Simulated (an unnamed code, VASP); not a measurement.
# Cross-check of Zr4WSe2 (WSe2 on Zr) between VASP and the unnamed code, part 2 of 2

One calculation is typed for both programs; each brings its own data sets and cutoff. How far apart do they land?  The structure shown is the end of the VASP relaxation below.

VASP 6.6.1 and the unnamed code.

So far: Starting point; VASP: relaxation, PBE with D3(BJ).

## (3) the unnamed code: single point, PBE with D3(BJ)

Level of this step: the unnamed code beside VASP: Kohn-Sham DFT, plane waves, PBE with D3(BJ) (unnamed code).

The unnamed code runs on its default PAW (the set named soft_2) files.

The same cell, functional, mesh and smearing now go to the unnamed code, which takes its cutoff from its data sets.

The input, input.yaml:

```yaml
crystal:
  lattice:
    - [3.28438029, 0.0, 0.0]
    - [-1.64219015, 2.84435677, 0.0]
    - [0.0, 0.0, 30.69320834]
  atoms:
    - { symbol: Zr, position: [0.0, 0.0, 0.26064398] }
    - { symbol: Zr, position: [0.33333333, 0.66666667, 0.34336708] }
    - { symbol: Zr, position: [0.0, 0.0, 0.42593652] }
    - { symbol: Zr, position: [0.33333333, 0.66666667, 0.50550217] }
    - { symbol: W, position: [0.33333333, 0.66666667, 0.627912] }
    - { symbol: Se, position: [0.66666667, 0.33333333, 0.56936917] }
    - { symbol: Se, position: [0.66666667, 0.33333333, 0.68244558] }
hamiltonian:
  xc: pbe
  pseudopotentials: { kind: paw }
  dispersion: d3bj
kpoints:
  mp_grid: { grid: [9, 9, 1] }
scf:
  occupations: { method: methfessel_paxton, width: 0.1 }
  n_extra_bands: 5
efield:
  axis: 3
  dipole_correction: true
  ramp_width: 0.04
output:
  forces: true
  eigenvalues: true
```

Started as:

```
$ dft run input.yaml --threads 4 --pin off --max-ram 9216MiB --backend cpu --events-out ev --progress --plain --runs-dir out
```

Numbers of over 12 decimals in the logs are rounded to 6 here.

The log of the run:

```text
scf.n_extra_bands = 5 over 47 filled bands (N_el = 94.0): the run solves 52 bands
Engine: dft, aarch64-unknown-linux-gnu
Pseudopotentials: kind: paw
Pseudopotential: Zr, paw, valence charge 12, recommended cutoff 420 eV (normal), Zr.paw
Pseudopotential: W, paw, valence charge 14, recommended cutoff 420 eV (normal), W.paw
Pseudopotential: Se, paw, valence charge 16, recommended cutoff 420 eV (normal), Se.paw
Functional definition: PBE
  parameter kappa = 0.804
  parameter beta = 0.066725
  exchange = pbe_x(kappa = kappa, mu = beta*pi^2/3)
  correlation = pbe_c(beta = beta)
Crystal: 7 atoms, lattice volume = 286.734 Å³
Basis set: ecut = 420 eV, 5707 PW (Γ), exchange–correlation on 48×48×432 points (8 copies of the dense FFT grid, shifted against one another)
Bands: 52, of which v1, the nominal top of the filled ones, is band 47 counted from 1 (46 counted from 0)
Symmetry: 6 space group operations
Space group: P3m1 (ITA 156), of the structure as read, at distance tolerance 6.6e-5 Å
k-points: 12 of 81 (time reversal used)
Non-local potential: Zr, projectors of the file, l = 0: 3, l = 1: 2, l = 2: 2, l = 3: 2
Non-local potential: W, projectors of the file, l = 0: 3, l = 1: 2, l = 2: 2, l = 3: 1
Non-local potential: Se, projectors of the file, l = 0: 2, l = 1: 2, l = 2: 3, l = 3: 1
PAW form: soft (Blöchl's): semilocal exchange-correlation on the pseudo side does not see the compensation charge
PAW one-centre angular grid: Zr, 590 points (default); XC on 64 Gauss nodes
PAW one-centre angular grid: W, 590 points (default); XC on 64 Gauss nodes
PAW one-centre angular grid: Se, 590 points (default); XC on 64 Gauss nodes
Initial density: superposition of atomic densities (neutral atoms: chi_scale 0, normalization atom), corrected by the library's trained network
Initial wavefunctions: pseudopotential atomic-orbital guess
Functional: x = pbe(κ = 0.804, μ = 0.219515), c = pbe(β = 0.066725)
SCF iter   1: F=—  HF=-38062.214376 eV  |F-HF|=—  |Δ(HF+E_count)|=         —  Δρ=1.41e-2  dr2=3.75e1  ethr=1.77e-3  p=-0.031 e·Å  D=-1.96e-2 V/Å  ΔV_dip=0.60 eV  dr2_dipole=2.23e1  V_vac-E_F(+/−)=4.33/3.73 eV  ⟨swp⟩=7.8  Hψ=2644  notcnv=0
efield: sawtooth ramp at fractional position 0.9515 (placed from the atoms, in the widest stretch of the axis that holds none; the zero of the levels goes with the place), width 0.0400; the density the first Hamiltonian is built on has a dipole p = -0.031 e·Å; the dipole correction subtracts the counter field D = -1.96e-2 V/Å, which shifts the + side's vacuum level by +0.60 eV against the − side's; the planar-averaged density in the ramp window peaks in size at 3.7e-5 e/Å³
preconditioner: auto → LDOS  [metal: Δε(μ)=0.055 eV  Ē_g=4.817 eV  σ=0.100 eV  W_gap=0.41  n_scr=52 (ndim 8)  ℏωp=12.8 eV  f_vac=0.458  D(μ)=6.48/eV (n_scr^D=18)  β→1.0]
SCF iter   2: F=—  HF=-38062.182899 eV  |F-HF|=—  |Δ(HF+E_count)|=   3.15e-2  S|Δr|=    0.00e0  Δρ=1.52e-2  dr2=3.11e1  ethr=1.77e-3  p=0.048 e·Å  D=3.01e-2 V/Å  ΔV_dip=-0.93 eV  dr2_dipole=2.02e1  V_vac-E_F(+/−)=3.78/4.70 eV  ⟨swp⟩=2.7  Hψ=938  notcnv=0
SCF iter   3: F=—  HF=-38061.853503 eV  |F-HF|=—  |Δ(HF+E_count)|=   3.29e-1  S|Δr|=    0.00e0  Δρ=4.63e-3  dr2=3.32e0  ethr=1.77e-3  p=0.024 e·Å  D=1.50e-2 V/Å  ΔV_dip=-0.46 eV  dr2_dipole=2.24e0  V_vac-E_F(+/−)=3.79/4.25 eV  ⟨swp⟩=2.0  Hψ=849  notcnv=0  defer=1
SCF iter   4: F=—  HF=-38061.828606 eV  |F-HF|=—  |Δ(HF+E_count)|=   2.49e-2  S|Δr|=    0.00e0  Δρ=1.12e-3  dr2=1.25e-1  ethr=1.77e-3  p=0.004 e·Å  D=2.25e-3 V/Å  ΔV_dip=-0.07 eV  dr2_dipole=9.83e-2  V_vac-E_F(+/−)=4.02/4.08 eV  ⟨swp⟩=1.1  Hψ=624  notcnv=0  defer=1
SCF iter   5: F=—  HF=-38061.828288 eV  |F-HF|=—  |Δ(HF+E_count)|=   3.18e-4  S|Δr|=    0.00e0  Δρ=4.66e-4  dr2=7.59e-3  ethr=1.33e-4  p=0.013 e·Å  D=8.12e-3 V/Å  ΔV_dip=-0.25 eV  dr2_dipole=1.47e-3  V_vac-E_F(+/−)=3.87/4.12 eV  ⟨swp⟩=1.7  Hψ=725  notcnv=0
SCF iter   6: F=—  HF=-38061.828078 eV  |F-HF|=—  |Δ(HF+E_count)|=   2.10e-4  S|Δr|=    0.00e0  Δρ=2.20e-4  dr2=6.11e-4  ethr=8.07e-6  p=0.012 e·Å  D=7.27e-3 V/Å  ΔV_dip=-0.22 eV  dr2_dipole=1.04e-4  V_vac-E_F(+/−)=3.92/4.14 eV  ⟨swp⟩=2.0  Hψ=792  notcnv=0
SCF iter   7: F=—  HF=-38061.828111 eV  |F-HF|=—  |Δ(HF+E_count)|=   3.26e-5  S|Δr|=    0.00e0  Δρ=1.13e-4  dr2=3.87e-4  ethr=6.50e-7  p=0.013 e·Å  D=8.14e-3 V/Å  ΔV_dip=-0.25 eV  dr2_dipole=1.40e-4  V_vac-E_F(+/−)=3.91/4.16 eV  ⟨swp⟩=2.1  Hψ=809  notcnv=0
SCF iter   8: F=—  HF=-38061.828105 eV  |F-HF|=—  |Δ(HF+E_count)|=   5.63e-6  S|Δr|=    0.00e0  Δρ=5.15e-5  dr2=2.00e-5  ethr=4.12e-7  p=0.013 e·Å  D=8.22e-3 V/Å  ΔV_dip=-0.25 eV  dr2_dipole=1.20e-6  V_vac-E_F(+/−)=3.92/4.17 eV  ⟨swp⟩=2.0  Hψ=742  notcnv=0
SCF iter   9: F=—  HF=-38061.828080 eV  |F-HF|=—  |Δ(HF+E_count)|=   2.55e-5  S|Δr|=    0.00e0  Δρ=2.13e-5  dr2=1.01e-5  ethr=2.13e-8  p=0.014 e·Å  D=8.58e-3 V/Å  ΔV_dip=-0.26 eV  dr2_dipole=6.47e-7  V_vac-E_F(+/−)=3.92/4.18 eV  ⟨swp⟩=2.3  Hψ=837  notcnv=0
SCF iter  10: F=—  HF=-38061.828081 eV  |F-HF|=—  |Δ(HF+E_count)|=   1.13e-6  S|Δr|=    0.00e0  Δρ=9.45e-6  dr2=5.50e-6  ethr=1.07e-8  p=0.014 e·Å  D=8.70e-3 V/Å  ΔV_dip=-0.27 eV  dr2_dipole=3.79e-6  V_vac-E_F(+/−)=3.92/4.18 eV  ⟨swp⟩=2.0  Hψ=721  notcnv=0
SCF iter  11: F=—  HF=-38061.828081 eV  |F-HF|=—  |Δ(HF+E_count)|=   2.30e-7  S|Δr|=    0.00e0  Δρ=3.49e-6  dr2=1.85e-7  ethr=5.85e-9  p=0.014 e·Å  D=8.78e-3 V/Å  ΔV_dip=-0.27 eV  dr2_dipole=3.88e-8  V_vac-E_F(+/−)=3.92/4.19 eV  ⟨swp⟩=1.6  Hψ=662  notcnv=0
SCF iter  12: F=-38061.828081 eV  HF=-38061.828081 eV  |F-HF|=1.18e-8  |Δ(HF+E_count)|=   1.10e-7  S|Δr|=    0.00e0  Δρ=1.47e-6  dr2=1.65e-8  ethr=1.06e-10  p=0.014 e·Å  D=8.80e-3 V/Å  ΔV_dip=-0.27 eV  dr2_dipole=3.07e-9  V_vac-E_F(+/−)=3.92/4.19 eV  ⟨swp⟩=7.1  Hψ=2547  notcnv=0
SCF 1 converged in 12 iterations: F = -38061.828081 eV  dr2 = 1.65e-8
  greatest PAW one-centre occupation: 1.000 electrons in one spin orbital (limit 2), on the Se atom at site 5 (counted from 0), in its partial waves of l = 2
SCF converged after 12 iterations
Stability not checked: this state was not tested for a lower state beside it, because cold or Methfessel-Paxton smearing, or corrected tetrahedra, fill the levels in a way that the test cannot read (fill_not_monotonic; see scf.lower_state_search)
Free energy (F): -38061.828081 eV
Harris-Foulkes:  -38061.828081 eV  (|F-HF|=1.18e-8)
Internal energy: -38061.829773 eV  (E = F + TS)
E sigma→0 (E₀):  -38061.828504 eV
Entropy (-TS):   0.001691 eV (0.242 meV/atom)
Fermi energy:    5.684612 eV
Dipole field:    D = 0.008740 V/Å  (p = 0.013850 e·Å, saw-weighted, corrected)
Work function:   Φ+ = 3.9168 eV   Φ− = 4.1850 eV
Levels:          The Fermi level and band energies are counted from a zero that moves with the ramp; work functions are not
--- Per-component energies (eV) ---
  E_band       = -2016.896615
  E_kinetic    = 2020.788933
  E_local      = -124165.883713  (includes V_loc(G=0)·N_el)
  E_nonlocal   = -866.200172
  E_hartree    = 61102.762647
  E_xc         = -1121.752626
  E_vxc        = -1198.770712  (∫ρ·V_xc dr)
  E_paw        = -24203.025040  (= ΣΔE_a)
  E_vpaw       = -11.536780  (= ΣTr[D̂ρ^β])
  E_aug_tail   = -0.001162  (compensation charges beyond the density's cutoff)
  E_efield     = 0.000061  (sawtooth field / dipole correction)
  E_vefield    = -0.783211  (∫n·V_field dr)
  E_ewald      = 49174.697929
  E_disp       = -3.216628  (pairwise vdW)
  E_smearing   = 0.001691  (= −TS)
  E_closure    = -0.000000  (closes the sum)
  Σ components = -38061.828081   (vs F -38061.828081, Δ=0.00e0)
--- Forces (eV/Å), atoms counted from 1 ---
  atom   1  Zr     0.00000000    -0.00000000     0.59953578
  atom   2  Zr    -0.00000000     0.00000000    -0.61771077
  atom   3  Zr    -0.00000000     0.00000000    -0.00742841
  atom   4  Zr     0.00000000    -0.00000000     0.01826248
  atom   5  W      0.00000000     0.00000000     0.02857853
  atom   6  Se    -0.00000000    -0.00000000     0.01713947
  atom   7  Se    -0.00000000     0.00000000    -0.03833388
  max |Σ_I F_I| component: 4.32e-5 eV/Å
--- Band table (eV; the first three rows and the last of 12) ---
  k-point 0: bands = [... 43 lower, 5.5100, 5.5100, 5.6396, 6.1952, 6.3614, 6.3614, 6.4519, 6.4519, ... 1 higher]
  k-point 1: bands = [... 43 lower, 5.4304, 5.5184, 5.6304, 5.9107, 6.0111, 6.0744, 6.3350, 6.5597, ... 1 higher]
  k-point 2: bands = [... 43 lower, 4.8305, 5.1071, 5.2036, 5.6022, 5.7884, 6.0083, 6.1483, 6.5376, ... 1 higher]
  k-point 11: bands = [... 43 lower, 4.5227, 4.8871, 5.0016, 5.6309, 5.7115, 5.7871, 5.8167, 5.9726, ... 1 higher]
```

The job ended after 6.1 s (4 threads of Arm Neoverse V1, shared host; peak memory 0.74 GiB; 22 s of CPU time).

## (4) Differences

Known differences besides the PAW data sets themselves: the data sets hold 94 valence electrons in the unnamed code (default PAW (the set named soft_2) files) and 74 in VASP; the cutoff is 420 eV in the unnamed code and 330 eV in VASP (PREC = Normal, projectors in real space). Total energies have different zeros and are not compared.

Forces (eV/Å; atoms numbered as in POSCAR):

```csv
atom,"unnamed code x, y, z","VASP x, y, z"
Zr1,"0.000, 0.000, 0.600","0.000, 0.000, 0.596"
Zr2,"0.000, 0.000, -0.618","0.000, 0.000, -0.610"
Zr3,"0.000, 0.000, -0.007","0.000, 0.000, -0.007"
Zr4,"0.000, 0.000, 0.018","0.000, 0.000, 0.010"
W5,"0.000, 0.000, 0.029","0.000, 0.000, 0.015"
Se6,"0.000, 0.000, 0.017","0.000, 0.000, -0.003"
Se7,"0.000, 0.000, -0.038","0.000, 0.000, 0.000"
```

The forces differ by 10 meV/Å r.m.s., which is 5.5 % of the r.m.s. force of 0.19 eV/Å (both taken over all components, held atoms included).

## (5) What came out

* r.m.s. force difference (single point, PBE with D3(BJ)): 10 meV/Å

The r.m.s. force difference is 10 meV/Å (single point, PBE with D3(BJ)), within the 12 meV/Å picked in this series as the mark of a large difference. How closely two codes agree says nothing of how well the functional describes the real material.

[Lines on the potential files, build, host, timing and source positions are cut from VASP's logs without a mark.]

[Logs are printed without paths, hosts, clocks, repeated set-up lines and the standing remarks that a program may print on its own settings, such as how far it seeks lower states.]

[Hosts, paths, dates, database ids (printed as entryN), source tags and the programs' standing remarks are cut or masked in the printed files.]
